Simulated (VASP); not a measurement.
VASP runs on TaS$_{2}$ share one base input (PBE GGA, plane waves, VASP's PBE PAW potentials (set 64)) and change the settings named in each case.

File KPOINTS:
```
K-points
0
gamma
6 6 1
```

**INCAR**
```
# general
SYSTEM  = TaS2
PREC    = Accurate
ENCUT   = 300
LREAL   = .FALSE.   # projection in real space or not
LASPH   = .TRUE.   # aspherical one-centre terms

# electronic loop
EDIFF   = 1E-6
NELM    = 100   # most electronic steps
ALGO    = Normal   # blocked Davidson
LMAXMIX = 6   # l cut-off of mixed one-centre charges

# smearing
ISMEAR  = -1   # Fermi-Dirac
SIGMA   = 0.05

# functional
GGA     = PE

# ions
ISIF    = 2   # forces and stress, cell fixed

# output
LWAVE   = .FALSE.
LCHARG  = .FALSE.
```

**POSCAR**
```
TaS2
1.0
  3.5928710000   0.0000000000   0.0000000000
 -1.7964350000   3.1115170000   0.0000000000
  0.0000000000   0.0000000000  16.9203150000
Ta S
1 2
Direct
  0.0000000000   0.0000000000   0.5000000000
  0.3333330000   0.6666670000   0.5862960000
  0.6666670000   0.3333330000   0.4137040000
```

POTCAR, in this order: Ta_pv S (PBE.64 set). Program: vasp_std.

```csv
change,E(σ→0) (eV/atom),−TS (eV)
base run,-7.6331,-0.0133
"GGA removed, POTCAR Ta_pv S (LDA.64 set)",-8.2698,?
"GGA_COMPAT = .FALSE., LNONCOLLINEAR = .TRUE., LSORBIT = .TRUE., MAGMOM = 0.0 0.0 0.0 0.0 0.0 0.0 0.0 0.0 0.0, program vasp_ncl",-7.8591,?
KPOINTS 2×2×1 Γ-centred mesh,-7.2856,-0.0502
```

Task: Some entries are withheld; supply them.

Result: 
- GGA removed, POTCAR Ta_pv S (LDA.64 set), −TS (eV): -0.0132
- GGA_COMPAT = .FALSE., LNONCOLLINEAR = .TRUE., LSORBIT = .TRUE., MAGMOM = 0.0 0.0 0.0 0.0 0.0 0.0 0.0 0.0 0.0, program vasp_ncl, −TS (eV): -0.0135

Energies of different potentials or functionals have different zeros.  The cell holds a wide vacuum, so values per volume refer to the whole cell. Unless said otherwise, spin-orbit coupling is left out, though it shifts the bands of the heavy elements here.

Left out are runs that ran out of time, are held back, or changed the cell or the kind of run, fixed moments of cells without a moment, rows past the twelfth, gaps on odd meshes, pressures of charged cells and columns that move by less than the noise.

The cell is a single 1T layer with vacuum, built from a generated structure and not relaxed: it is stretched in the plane compared with real TaS$_{2}$. The runs without spin-orbit coupling are not spin-polarised. The 6×6×1 mesh is coarse for a metal, so −TS holds for this mesh and smearing, and its small differences between functionals or with spin-orbit coupling mean little.
